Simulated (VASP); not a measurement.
Output of a VASP run:

### OUTCAR
```
 ion  position               nearest neighbor table
   1  0.000  0.000  0.000-   3 1.90   6 1.90   5 1.95   4 1.95   4 1.95   5 1.95
   2  0.500  0.500  0.500-   4 1.90   5 1.90   3 1.95   6 1.95   3 1.95   6 1.95
   3  0.310  0.310  0.000-   1 1.90   2 1.95   2 1.95
   4  0.810  0.190  0.500-   2 1.90   1 1.95   1 1.95
   5  0.190  0.810  0.500-   2 1.90   1 1.95   1 1.95
   6  0.690  0.690  0.000-   1 1.90   2 1.95   2 1.95
  LATTYP: Found a simple tetragonal cell.
 ALAT       =     4.3272580107
 C/A-ratio  =     0.7215202453
 Subroutine PRICEL returns:
 Original cell was already a primitive cell.
 Subroutine GETGRP returns: Found 16 space group operations
The static configuration has the point symmetry D_2h.
 The point group associated with its full space group is D_4h.
The dynamic configuration has the point symmetry D_2h.
 Subroutine INISYM returns: Found 16 space group operations
 Subroutine IBZKPT returns following result:
 Found     60 irreducible k-points:

 Following reciprocal coordinates:
            Coordinates               Weight
  0.000000  0.000000  0.000000      1.000000
  0.142857  0.000000  0.000000      4.000000
  0.285714  0.000000  0.000000      4.000000
  0.428571  0.000000  0.000000      4.000000
  0.142857  0.142857  0.000000      4.000000
  0.285714  0.142857  0.000000      8.000000
  0.428571  0.142857  0.000000      8.000000
  0.285714  0.285714  0.000000      4.000000
  0.428571  0.285714  0.000000      8.000000
  0.428571  0.428571  0.000000      4.000000
  0.000000  0.000000  0.100000      2.000000
  0.142857  0.000000  0.100000      8.000000
  0.285714  0.000000  0.100000      8.000000
  0.428571  0.000000  0.100000      8.000000
  0.142857  0.142857  0.100000      8.000000
  0.285714  0.142857  0.100000     16.000000
  0.428571  0.142857  0.100000     16.000000
  0.285714  0.285714  0.100000      8.000000
  0.428571  0.285714  0.100000     16.000000
  0.428571  0.428571  0.100000      8.000000
  0.000000  0.000000  0.200000      2.000000
  0.142857  0.000000  0.200000      8.000000
  0.285714  0.000000  0.200000      8.000000
  0.428571  0.000000  0.200000      8.000000
  0.142857  0.142857  0.200000      8.000000
  0.285714  0.142857  0.200000     16.000000
  0.428571  0.142857  0.200000     16.000000
  0.285714  0.285714  0.200000      8.000000
  0.428571  0.285714  0.200000     16.000000
  0.428571  0.428571  0.200000      8.000000
  0.000000  0.000000  0.300000      2.000000
  0.142857  0.000000  0.300000      8.000000
  0.285714  0.000000  0.300000      8.000000
  0.428571  0.000000  0.300000      8.000000
  0.142857  0.142857  0.300000      8.000000
  0.285714  0.142857  0.300000     16.000000
  0.428571  0.142857  0.300000     16.000000
  0.285714  0.285714  0.300000      8.000000
  0.428571  0.285714  0.300000     16.000000
  0.428571  0.428571  0.300000      8.000000
   k-points           NKPTS =     60   k-points in BZ     NKDIM =     60   number of bands    NBANDS=     25
   number of dos      NEDOS =    301   number of ions     NIONS =      6
   total plane-waves  NPLWV =  36288
   dimension x,y,z NGX =    36 NGY =   36 NGZ =   28
   dimension x,y,z NGXF=    72 NGYF=   72 NGZF=   56
   ions per type =               2   4
   PREC   = accura    normal or accurate (medium, high low for compatibility)
   ISTART =      0    job   : 0-new  1-cont  2-samecut
   ICHARG =      2    charge: 1-file 2-atom 10-const
   ISPIN  =      1    spin polarized calculation?
   LNONCOLLINEAR =      F non collinear calculations
   LSORBIT =      F    spin-orbit coupling
   INIWAV =      1    electr: 0-lowe 1-rand  2-diag
   ENCUT  =  620.0 eV  45.57 Ry    6.75 a.u.   8.79  8.79  6.34*2*pi/ulx,y,z
   NELM   =    100;   NELMIN=  2; NELMDL= -5     # of ELM steps
   EDIFF  = 0.1E-05   stopping-criterion for ELM
   LREAL  =      F    real-space projection
   NLSPLINE    = F    spline interpolate recip. space projectors
...
```

File OSZICAR:
```
...
DAV:   6    -0.446439881307E+02   -0.99721E-07   -0.53339E-06  3076   0.169E-02
   6 F= -.28770169E+02 E0= -.28769924E+02  d E =-.645500E-03
       N       E                     dE             d eps       ncg     rms          rms(c)
DAV:   1    -0.446647889878E+02   -0.20801E-01   -0.25804E-01  3001   0.403E+00    0.489E-01
DAV:   2    -0.446627924891E+02    0.19965E-02   -0.83070E-03  3988   0.854E-01    0.321E-01
DAV:   3    -0.446618550586E+02    0.93743E-03   -0.17617E-03  3974   0.345E-01    0.110E-01
DAV:   4    -0.446618185023E+02    0.36556E-04   -0.24594E-04  3738   0.123E-01    0.355E-02
DAV:   5    -0.446618146536E+02    0.38487E-05   -0.13822E-05  3847   0.357E-02    0.605E-03
DAV:   6    -0.446618145652E+02    0.88402E-07   -0.10586E-06  1670   0.826E-03
   7 F= -.28772396E+02 E0= -.28772230E+02  d E =-.287252E-02
       N       E                     dE             d eps       ncg     rms          rms(c)
DAV:   1    -0.446807955352E+02   -0.18981E-01   -0.77901E-01  3002   0.699E+00    0.450E-01
DAV:   2    -0.446806394779E+02    0.15606E-03   -0.16275E-02  3980   0.116E+00    0.406E-01
DAV:   3    -0.446802249630E+02    0.41451E-03   -0.43403E-04  3763   0.169E-01    0.219E-01
DAV:   4    -0.446800823862E+02    0.14258E-03   -0.20591E-04  3943   0.119E-01    0.307E-02
DAV:   5    -0.446800823887E+02   -0.24174E-08   -0.14766E-05  3525   0.370E-02    0.105E-02
DAV:   6    -0.446800823321E+02    0.56593E-07   -0.48415E-07  1604   0.854E-03
   8 F= -.28774063E+02 E0= -.28773927E+02  d E =-.166690E-02
       N       E                     dE             d eps       ncg     rms          rms(c)
DAV:   1    -0.446775171823E+02    0.25652E-02   -0.19906E-02  3002   0.112E+00    0.713E-02
DAV:   2    -0.446775141039E+02    0.30784E-05   -0.41538E-04  4006   0.186E-01    0.644E-02
DAV:   3    -0.446775038850E+02    0.10219E-04   -0.10722E-05  3724   0.271E-02    0.346E-02
DAV:   4    -0.446775004280E+02    0.34570E-05   -0.50771E-06  3004   0.186E-02    0.468E-03
DAV:   5    -0.446775004847E+02   -0.56656E-07   -0.41967E-07  1525   0.670E-03
   9 F= -.28774123E+02 E0= -.28773982E+02  d E =-.172764E-02
       N       E                     dE             d eps       ncg     rms          rms(c)
DAV:   1    -0.446302201291E+02    0.47280E-01   -0.10245E-01  3027   0.300E+00    0.581E-01
DAV:   2    -0.446288104018E+02    0.14097E-02   -0.42670E-03  3241   0.501E-01    0.341E-01
DAV:   3    -0.446285364667E+02    0.27394E-03   -0.14142E-03  3718   0.365E-01    0.868E-02
DAV:   4    -0.446285323317E+02    0.41350E-05   -0.52504E-05  3665   0.620E-02    0.424E-02
DAV:   5    -0.446285328760E+02   -0.54425E-06   -0.32953E-06  2900   0.136E-02
  10 F= -.28773784E+02 E0= -.28773667E+02  d E =0.339274E-03
       N       E                     dE             d eps       ncg     rms          rms(c)
DAV:   1    -0.446625666321E+02   -0.34034E-01   -0.46659E-02  3027   0.202E+00    0.391E-01
DAV:   2    -0.446619216828E+02    0.64495E-03   -0.19329E-03  3217   0.337E-01    0.231E-01
DAV:   3    -0.446617925791E+02    0.12910E-03   -0.64740E-04  3691   0.246E-01    0.592E-02
DAV:   4    -0.446617890504E+02    0.35287E-05   -0.24709E-05  3625   0.421E-02    0.288E-02
DAV:   5    -0.446617874349E+02    0.16156E-05   -0.13704E-06  1787   0.903E-03    0.265E-03
DAV:   6    -0.446617873701E+02    0.64775E-07   -0.27873E-07  1543   0.588E-03
  11 F= -.28774225E+02 E0= -.28774091E+02  d E =-.101579E-03
```

OUTCAR:
```
------------------------ aborting loop because EDIFF is reached ----------------------------------------
  FORCE on cell =-STRESS in cart. coord.  units (eV):
  Direction    XX          YY          ZZ          XY          YZ          ZX
  --------------------------------------------------------------------------------------
  Total       15.8711331     15.8711331     15.9185150     -0.0000000      0.0000000      0.0000000
  in kB      449.5346539    449.5346539    450.8766999     -0.0000000      0.0000000      0.0000000
  external PRESSURE =      -0.0179974 kB  Pullay stress =     450.0000000 kB
  volume of cell :       56.57
      direct lattice vectors                 reciprocal lattice vectors
     4.266579767  0.000000000  0.000000000     0.234379774  0.000000000  0.000000000
    -0.000000000  4.266579767  0.000000000    -0.000000000  0.234379774  0.000000000
     0.000000000  0.000000000  3.107388835     0.000000000  0.000000000  0.321813604
  FREE ENERGIE OF THE ION-ELECTRON SYSTEM (eV)
  ---------------------------------------------------
  free  energy   TOTEN  =       -44.6617873701 eV

  energy  without entropy=      -44.6613868181  energy(sigma->0) =      -44.66165385
  enthalpy is  TOTEN    =       -28.7742248904 eV   P V=       15.8875624797

 reached required accuracy - stopping structural energy minimisation
```
(Selected blocks of OUTCAR.)

### POSCAR
```
IrO2
1
    4.3272580107     0.0000000000     0.0000000000
    0.0000000000     4.3272580107     0.0000000000
    0.0000000000     0.0000000000     3.1222042612
Ir O
2 4
Direct
  0.0000000000   0.0000000000   0.0000000000
  0.5000000000   0.5000000000   0.5000000000
  0.3103028080   0.3103028080   0.0000000000
  0.8103028080   0.1896971920   0.5000000000
  0.1896971920   0.8103028080   0.5000000000
  0.6896971920   0.6896971920   0.0000000000
```

**Question.** Reconstruct the remaining input files.

**Answer.** This is not unique; one that fits is the input of the run itself, PBEsol GGA, plane waves, VASP's PBE PAW potentials (set 64).

File KPOINTS:
```
Automatic mesh
0
Gamma
7 7 10
0 0 0
```

INCAR:
```
# general
SYSTEM   =  IrO2
PREC     =  Accurate
ENCUT    =  620
LREAL    =  F
LASPH    =  T

# electronic loop
EDIFF    =  1E-6
NELM     =  100
ALGO     =  Normal
LMAXMIX  =  6

# smearing
ISMEAR   =  1
SIGMA    =  0.1

# functional
GGA      =  PS

# ions
IBRION   =  2
NSW      =  40
ISIF     =  3
EDIFFG   =  -0.02
PSTRESS  =  450

# output
LWAVE    =  F
LCHARG   =  F
```

POTCAR, in this order: Ir O (PBE.64 set). Program: vasp_std.

Energy and stress use the plane-wave basis of the starting cell.

The compound is IrO2 in the rutile structure. This run relaxes it under an external pressure of 45 GPa. Symmetry was kept, so distortions that lower it aren't found.
